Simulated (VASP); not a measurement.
Output of a VASP run:

### OSZICAR
```
       N       E                     dE             d eps       ncg     rms          rms(c)
DAV:   1     0.613544516241E+03    0.61354E+03   -0.32983E+04  2512   0.121E+03
DAV:   2    -0.334704901811E+02   -0.64702E+03   -0.62678E+03  2344   0.415E+02
DAV:   3    -0.643736150505E+02   -0.30903E+02   -0.30449E+02  2551   0.892E+01
DAV:   4    -0.648644398679E+02   -0.49082E+00   -0.48963E+00  2560   0.110E+01
DAV:   5    -0.648710401361E+02   -0.66003E-02   -0.65989E-02  2490   0.126E+00    0.326E+01
DAV:   6    -0.628930688146E+02    0.19780E+01   -0.17496E+01  2435   0.258E+01    0.981E+00
DAV:   7    -0.625027681907E+02    0.39030E+00   -0.26990E+00  2392   0.106E+01    0.863E+00
DAV:   8    -0.623944917137E+02    0.10828E+00   -0.29162E-01  2390   0.306E+00    0.888E-01
DAV:   9    -0.623920430158E+02    0.24487E-02   -0.14791E-02  2540   0.551E-01    0.581E-01
DAV:  10    -0.623918661886E+02    0.17683E-03   -0.19253E-03  2406   0.312E-01    0.916E-02
DAV:  11    -0.623916796185E+02    0.18657E-03   -0.87530E-04  2486   0.193E-01    0.347E-02
DAV:  12    -0.623916803265E+02   -0.70794E-06   -0.22466E-05  2243   0.241E-02    0.113E-02
DAV:  13    -0.623916784570E+02    0.18694E-05   -0.10389E-06  1415   0.564E-03    0.455E-03
DAV:  14    -0.623916782033E+02    0.25377E-06   -0.44213E-07  1340   0.347E-03
   1 F= -.62391678E+02 E0= -.62373173E+02  d E =-.370106E-01
```

OUTCAR:
```
------------------------ aborting loop because EDIFF is reached ----------------------------------------
  FORCE on cell =-STRESS in cart. coord.  units (eV):
  Direction    XX          YY          ZZ          XY          YZ          ZX
  --------------------------------------------------------------------------------------
  Total        8.8721386      8.8721386      8.8721386     -0.0000000      0.0000000      0.0000000
  in kB      146.7681070    146.7681070    146.7681070     -0.0000000      0.0000000      0.0000000
  external PRESSURE =     146.7681070 kB  Pullay stress =       0.0000000 kB
  volume of cell :       96.85
      direct lattice vectors                 reciprocal lattice vectors
     4.592358000  0.000000000  0.000000000     0.217753058  0.000000000  0.000000000
     0.000000000  4.592358000  0.000000000     0.000000000  0.217753058  0.000000000
     0.000000000  0.000000000  4.592358000     0.000000000  0.000000000  0.217753058
  FREE ENERGIE OF THE ION-ELECTRON SYSTEM (eV)
  ---------------------------------------------------
  free  energy   TOTEN  =       -62.3916782033 eV

  energy  without entropy=      -62.3546676139  energy(sigma->0) =      -62.37317291
```
(Selected blocks of OUTCAR.)

POSCAR:
```
SiRh
1
    4.5923580000     0.0000000000     0.0000000000
    0.0000000000     4.5923580000     0.0000000000
    0.0000000000     0.0000000000     4.5923580000
Si Rh
4 4
Direct
  0.1581000000   0.3419000000   0.6581000000
  0.3419000000   0.6581000000   0.1581000000
  0.6581000000   0.1581000000   0.3419000000
  0.8419000000   0.8419000000   0.8419000000
  0.8467100000   0.6532900000   0.3467100000
  0.6532900000   0.3467100000   0.8467100000
  0.3467100000   0.8467100000   0.6532900000
  0.1532900000   0.1532900000   0.1532900000
```

Task: Reconstruct the remaining input files.

Result: This is not unique; one that fits is the input of the run itself, PBEsol GGA, plane waves, VASP's PBE PAW potentials (set 64).

File KPOINTS:
```
Automatic mesh
0
Gamma
6 6 6
0 0 0
```

**INCAR**
```
SYSTEM=SiRh
PREC=Accurate; ENCUT=300; LREAL=.False.
LASPH=.True.
EDIFF=1E-6; NELM=100; ALGO=Normal
LMAXMIX=4
ISMEAR=-1; SIGMA=0.1
GGA=PS
ISIF=2
LWAVE=.False.; LCHARG=.False.
```

POTCAR, in this order: Si Rh_pv (PBE.64 set). Program: vasp_std.

At this cut-off the stress carries a Pulay error, which pulls relaxed volumes low.

The structure comes from a computed database's SiRh entry (P2_13); how it stands against other phases isn't given here. The cell was not relaxed at this level, and its volume differs by -5.9 % from the start's.
